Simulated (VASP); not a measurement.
# Band edges against the vacuum: H-terminated Si(111), part 2 of 3

Where do the bulk band edges lie against the vacuum outside H-terminated Si(111)?

VASP 6.6.1, plane waves and PAW; the level of theory is named at each step.

So far, gap on the k-mesh (eV): step 3 (band edges of the bulk) 0.614.

## 4. Surface relaxation

This step: PBE; plane waves and PAW (Si, H) (VASP 6.6.1).

System of this step: H-terminated Si(111). The cell holds 12 atoms: 10 Si and 2 H. Cell: a = 3.867 Å, b = 3.867 Å, c = 32.359 Å, α = 90.0°, β = 90.0°, γ = 60.0°. It derives from Si. 10 layers of Si at this functional's lattice, H on top and H below. Vacuum lies along c.

All atoms relax at the fixed cell.

Contents of INCAR:

```
SYSTEM = Si5H
PREC = Normal
ENCUT = 320
EDIFF = 1E-05
NELM = 120
ISMEAR = 0
SIGMA = 0.03
LREAL = .FALSE.
ALGO = Fast
GGA = PE
NBANDS = 33
LORBIT = 11
LWAVE = .FALSE.
LCHARG = .FALSE.
KPAR = 4
IBRION = 2
NSW = 60
ISIF = 2
EDIFFG = -0.03
POTIM = 0.4
MAXMIX = 40
IDIPOL = 3
LDIPOL = .TRUE.
DIPOL = 0.5 0.5 0.5
```

Contents of POSCAR:

```
Si5H
1.0
    3.8669468306      0.0000000000      0.0000000000
    1.9334734153      3.3488741904      0.0000000000
    0.0000000000      0.0000000000     32.3587326797
Si H
10 2
Direct
    0.3333333300      0.3333333300      0.2926567000
    0.6666666700      0.6666666700      0.3170500300
    0.6666666700      0.6666666700      0.3902300200
    0.0000000000      0.0000000000      0.4146233500
    0.0000000000      0.0000000000      0.4878033400
    0.3333333300      0.3333333300      0.5121966600
    0.3333333300      0.3333333300      0.5853766500
    0.6666666700      0.6666666700      0.6097699800
    0.6666666700      0.6666666700      0.6829499700
    0.0000000000      0.0000000000      0.7073433000
    0.3333333300      0.3333333300      0.2472284700
    0.0000000000      0.0000000000      0.7527715300
```

Contents of KPOINTS:

```
Automatic mesh
0
Gamma
9 9 1
0 0 0
```

The projector-augmented-wave data sets are Si and H (PBE family, release 64).

Command:

```console
$ mpirun -np 4 vasp_std
```

What it wrote:

```text
[banner, memory and clock lines left out]
running    4 mpi-ranks, on    1 nodes
 distrk:  each k-point on    1 cores,    4 groups
 distr:  one band on    1 cores,    1 groups

 POSCAR found type information on POSCAR SiH
 POSCAR found :  2 types and      12 ions
 LDA part: xc-table for (Slater+PW92), standard interpolation
 POSCAR, INCAR and KPOINTS ok, starting setup
 FFT: planning ... GRIDC
 FFT: planning ... GRID_SOFT
 FFT: planning ... GRID
 WAVECAR not read
 entering main loop
       N       E                     dE             d eps       ncg     rms          rms(c)
DAV:   1     0.124407742441E+03    0.12441E+03   -0.11124E+04   792   0.656E+02
DAV:   2    -0.499065046021E+02   -0.17431E+03   -0.16731E+03  1067   0.146E+02
DAV:   3    -0.618582267066E+02   -0.11952E+02   -0.11771E+02   957   0.386E+01
DAV:   4    -0.622742063179E+02   -0.41598E+00   -0.41498E+00  1239   0.856E+00
DAV:   5    -0.622832211409E+02   -0.90148E-02   -0.90119E-02  1136   0.121E+00    0.120E+01
RMM:   6    -0.612659095351E+02    0.10173E+01   -0.48790E-01   792   0.229E+00    0.715E+00
RMM:   7    -0.607827493328E+02    0.48316E+00   -0.13363E+00   825   0.395E+00    0.669E-01
RMM:   8    -0.607755161005E+02    0.72332E-02   -0.11094E-01   808   0.131E+00    0.256E-01
RMM:   9    -0.607752744219E+02    0.24168E-03   -0.25488E-02   853   0.625E-01    0.229E-01
RMM:  10    -0.607748886242E+02    0.38580E-03   -0.63064E-03   861   0.317E-01    0.172E-01
RMM:  11    -0.607744683796E+02    0.42024E-03   -0.29710E-03   808   0.194E-01    0.923E-02
RMM:  12    -0.607743076228E+02    0.16076E-03   -0.14431E-03   840   0.127E-01    0.372E-02
RMM:  13    -0.607746798013E+02   -0.37218E-03   -0.31789E-04   846   0.682E-02    0.306E-02
RMM:  14    -0.607753648292E+02   -0.68503E-03   -0.29035E-04   761   0.540E-02    0.158E-02
RMM:  15    -0.607757022473E+02   -0.33742E-03   -0.10057E-04   705   0.312E-02    0.152E-02
RMM:  16    -0.607758756507E+02   -0.17340E-03   -0.24980E-05   608   0.184E-02    0.135E-02
RMM:  17    -0.607759500607E+02   -0.74410E-04   -0.83504E-06   552   0.112E-02    0.610E-03
RMM:  18    -0.607759909899E+02   -0.40929E-04   -0.45463E-06   528   0.784E-03    0.326E-03
RMM:  19    -0.607759957073E+02   -0.47173E-05   -0.82618E-07   440   0.458E-03
   1 F= -.60775996E+02 E0= -.60775996E+02  d E =-.607760E+02
 curvature:   0.00 expect dE= 0.000E+00 dE for cont linesearch  0.000E+00
 trial: gam= 0.00000 g(F)=  0.794E-01 g(S)=  0.000E+00 ort = 0.000E+00 (trialstep = 0.100E+01)
 search vector abs. value=  0.794E-01
 bond charge predicted
       N       E                     dE             d eps       ncg     rms          rms(c)
DAV:   1    -0.607908318569E+02   -0.14841E-01   -0.10143E+00   974   0.424E+00    0.487E-01
RMM:   2    -0.607976378531E+02   -0.68060E-02   -0.63127E-02   802   0.117E+00    0.454E-01
RMM:   3    -0.607970146760E+02    0.62318E-03   -0.11193E-02   830   0.519E-01    0.155E-01
RMM:   4    -0.607962074805E+02    0.80720E-03   -0.29123E-03   841   0.253E-01    0.138E-01
RMM:   5    -0.607961147146E+02    0.92766E-04   -0.95666E-04   849   0.128E-01    0.610E-02
RMM:   6    -0.607961459816E+02   -0.31267E-04   -0.18870E-04   809   0.616E-02    0.676E-02
RMM:   7    -0.607962112172E+02   -0.65236E-04   -0.45764E-05   632   0.290E-02    0.180E-02
RMM:   8    -0.607963572553E+02   -0.14604E-03   -0.61392E-05   665   0.248E-02    0.417E-02
RMM:   9    -0.607963618734E+02   -0.46181E-05   -0.96325E-06   546   0.120E-02
   2 F= -.60796362E+02 E0= -.60796362E+02  d E =-.203662E-01
[...]
3 F= -.60802091E+02 E0= -.60802091E+02  d E =-.260951E-01
[...]
4 F= -.60802082E+02 E0= -.60802082E+02  d E =-.260866E-01
 curvature:  -0.37 expect dE=-0.947E-04 dE for cont linesearch -0.101E-04
 ZBRENT: accuracy reached
 trial: gam= 0.02160 g(F)=  0.253E-03 g(S)=  0.000E+00 ort =-0.146E-02 (trialstep = 0.937E+00)
 search vector abs. value=  0.226E-03
 bond charge predicted
       N       E                     dE             d eps       ncg     rms          rms(c)
DAV:   1    -0.608022198568E+02   -0.13804E-03   -0.19987E-03   906   0.174E-01    0.216E-02
RMM:   2    -0.608022028724E+02    0.16984E-04   -0.13072E-04   811   0.528E-02    0.413E-02
RMM:   3    -0.608022374927E+02   -0.34620E-04   -0.47413E-05   727   0.296E-02    0.421E-02
RMM:   4    -0.608022248436E+02    0.12649E-04   -0.92420E-06   507   0.145E-02    0.259E-02
RMM:   5    -0.608022300561E+02   -0.52124E-05   -0.16658E-05   522   0.134E-02
   5 F= -.60802230E+02 E0= -.60802230E+02  d E =-.147730E-03
 trial-energy change:   -0.000148  1 .order   -0.000146   -0.000207   -0.000085
 step:   1.5912(harm=  1.5912)  dis= 0.00266  next Energy=   -60.802258 (dE=-0.176E-03)
 reached required accuracy - stopping structural energy minimisation
```

It took 21 s on 4 MPI ranks of Intel Xeon 6975P-C (Granite Rapids), shared host; peak memory 0.97 GiB.

From OUTCAR (step 4):

```text
  LATTYP: Found a hexagonal cell.
 ALAT       =     3.8669468306
 C/A-ratio  =     8.3680314463

 Subroutine GETGRP returns: Found 12 space group operations
 (whereof  6 operations were pure point group operations)

The static configuration has the point symmetry C_3v.
 The point group associated with its full space group is D_3d.

 Found     12 irreducible k-points:

   k-points           NKPTS =     12   k-points in BZ     NKDIM =     12   number of bands    NBANDS=     33

   dimension x,y,z NGX =    18 NGY =   18 NGZ =  144
   dimension x,y,z NGXF=    36 NGYF=   36 NGZF=  288

   ENCUT  =  320.0 eV  23.52 Ry    4.85 a.u.   5.64  5.64 47.20*2*pi/ulx,y,z

   NELECT =      42.0000    total number of electrons

 dipolmoment           0.000000      0.000000      0.000000 electrons x Angstroem

 E-fermi :   0.4749

 k-point     1 :       0.0000    0.0000    0.0000
  band No.  band energies     occupation
    ...
     17      -0.2359      2.00000
     18       0.0842      2.00000
     19       0.0842      2.00000
     20       0.3439      2.00000
     21       0.3439      2.00000
     22       1.9631      0.00000
     23       2.1275      0.00000
     24       2.3842      0.00000
     25       2.7147      0.00000
     26       2.9601      0.00000
    ...

 k-point     2 :       0.1111   -0.0000    0.0000
  band No.  band energies     occupation
    ...
     17      -0.5507      2.00000
     18      -0.4783      2.00000
     19      -0.2767      2.00000
     20      -0.1147      2.00000
     21       0.1744      2.00000
     22       2.6213      0.00000
     23       2.6525      0.00000
     24       2.7427      0.00000
     25       2.9696      0.00000
     26       3.1981      0.00000
    ...

  Total       -0.2298204     -0.2298204     -0.7310339     -0.0000000      0.0000000     -0.0000000
  in kB       -0.8786999     -0.8786999     -2.7950498     -0.0000000      0.0000000     -0.0000000
  external PRESSURE =      -1.5174832 kB  Pullay stress =       0.0000000 kB

  energy-cutoff  :      320.00
  volume of cell :      419.04
      direct lattice vectors                 reciprocal lattice vectors
     3.866946831  0.000000000  0.000000000     0.258601952 -0.149303907  0.000000000
     1.933473415  3.348874190  0.000000000     0.000000000  0.298607814  0.000000000
     0.000000000  0.000000000 32.358732680     0.000000000  0.000000000  0.030903559

 POSITION                                       TOTAL-FORCE (eV/Angst)
 -----------------------------------------------------------------------------------
      1.93347      1.11629      9.49183        -0.000000      0.000000      0.000061
      3.86695      2.23258     10.25621         0.000000      0.000000      0.007316
      3.86695      2.23258     12.62458        -0.000000      0.000000     -0.013798
      0.00000      0.00000     13.41655         0.000000     -0.000000     -0.011407
      0.00000      0.00000     15.78449         0.000000      0.000000     -0.002173
      1.93347      1.11629     16.57425        -0.000000     -0.000000      0.002173
      1.93347      1.11629     18.94218        -0.000000      0.000000      0.011407
      3.86695      2.23258     19.73416        -0.000000     -0.000000      0.013798
      3.86695      2.23258     22.10252         0.000000      0.000000     -0.007316
      0.00000      0.00000     22.86690         0.000000     -0.000000     -0.000061
      1.93347      1.11629      7.98457         0.000000     -0.000000      0.027296
      0.00000      0.00000     24.37416        -0.000000      0.000000     -0.027296
 -----------------------------------------------------------------------------------
    total drift:                                0.000000      0.000000      0.000005

  FREE ENERGIE OF THE ION-ELECTRON SYSTEM (eV)
  ---------------------------------------------------
  free  energy   TOTEN  =       -60.8022300561 eV

  energy  without entropy=      -60.8022300561  energy(sigma->0) =      -60.80223006

 vacuum level on the upper side and lower side of the slab         4.953         4.953

 total charge
# of ion       s       p       d       tot
------------------------------------------
    1        0.742   0.960   0.000   1.702
    2        0.747   0.947   0.000   1.693
    3        0.749   0.932   0.000   1.681
    4        0.751   0.931   0.000   1.681
    5        0.751   0.931   0.000   1.682
    6        0.751   0.931   0.000   1.682
    7        0.751   0.931   0.000   1.681
    8        0.749   0.932   0.000   1.681
    9        0.747   0.947   0.000   1.693
   10        0.742   0.960   0.000   1.702
   11        0.560   0.012   0.000   0.572
   12        0.560   0.012   0.000   0.572
--------------------------------------------------
tot          8.599   9.424   0.000  18.024

[... 1 part as in an earlier step ...]

[... 7 further parts left out ...]
```

CONTCAR:

```
Si5H
   1.00000000000000
     3.8669468305999999    0.0000000000000000    0.0000000000000000
     1.9334734152999999    3.3488741904000001    0.0000000000000000
     0.0000000000000000    0.0000000000000000   32.3587326796999974
  Si              H
    10     2
Direct
     0.3333333300000021    0.3333333300000021    0.2933312559597444
     0.6666666699999979    0.6666666699999979    0.3169535027432916
     0.6666666699999979    0.6666666699999979    0.3901443247691163
     0.0000000000000000    0.0000000000000000    0.4146191463163835
     0.0000000000000000    0.0000000000000000    0.4877967762055549
     0.3333333300000021    0.3333333300000021    0.5122032237944451
     0.3333333300000021    0.3333333300000021    0.5853808536836165
     0.6666666699999979    0.6666666699999979    0.6098556752308838
     0.6666666699999979    0.6666666699999979    0.6830464972567083
     0.0000000000000000    0.0000000000000000    0.7066687440402557
     0.3333333300000021    0.3333333300000021    0.2467517524526912
     0.0000000000000000    0.0000000000000000    0.7532482475473088
```

The run keeps the 12 symmetry operations of its start, so it cannot find a distortion of lower symmetry.

Relaxation path:

```
step  energy less that of the first step (eV)  largest force (eV/Å)
   1                                   0.0000                0.8024
   2                                  -0.0204                0.3318
   3                                  -0.0261                0.0427
   4                                  -0.0261                0.0423
   5                                  -0.0262                0.0273
```

The atoms that moved most (Å):

```
atom     dx     dy      dz  length
 Si1  0.000  0.000   0.022   0.022
Si10  0.000  0.000  -0.022   0.022
 H12  0.000  0.000   0.015   0.015
 H11  0.000  0.000  -0.015   0.015
```

Final coordinates:

```xyz
12
Lattice="3.8669 0.0000 0.0000 1.9335 3.3489 0.0000 0.0000 0.0000 32.3587" Properties=species:S:1:pos:R:3
Si    1.9335    1.1163    9.4918
Si    3.8669    2.2326   10.2562
Si    3.8669    2.2326   12.6246
Si    0.0000    0.0000   13.4166
Si    0.0000    0.0000   15.7845
Si    1.9335    1.1163   16.5742
Si    1.9335    1.1163   18.9422
Si    3.8669    2.2326   19.7342
Si    3.8669    2.2326   22.1025
Si    0.0000    0.0000   22.8669
H     1.9335    1.1163    7.9846
H     0.0000    0.0000   24.3742
```

This step gave:

```yaml
electronic_cycles: 40
electrons: 42
free_energy_toten: -60.8022 eV
fermi_energy: 0.4749 eV
dipole_moment: 0, 0, 0 e·Å
gap_on_the_k_mesh: 0.9207 eV
least_direct_gap_on_the_k_mesh: 1.619 eV
```

The run ended after 5 ionic steps, 0.026 eV below its first step, once the forces on the free atoms met EDIFFG = -0.03.

[end of part 2 of 3]

[Lines on the potential files, build, host, timing and source positions are cut from VASP's logs without a mark.]

[Logs are printed without paths, hosts, clocks, repeated set-up lines and the standing remarks that a program may print on its own settings, such as how far it seeks lower states.]

[Hosts, paths, dates, database ids (printed as entryN), source tags and the programs' standing remarks are cut or masked in the printed files.]

[Runs that stopped without an error message from VASP are left out.]

[In band tables of VASP the shares of atoms and orbitals are scaled to a sum of 1 inside the atoms' spheres.]
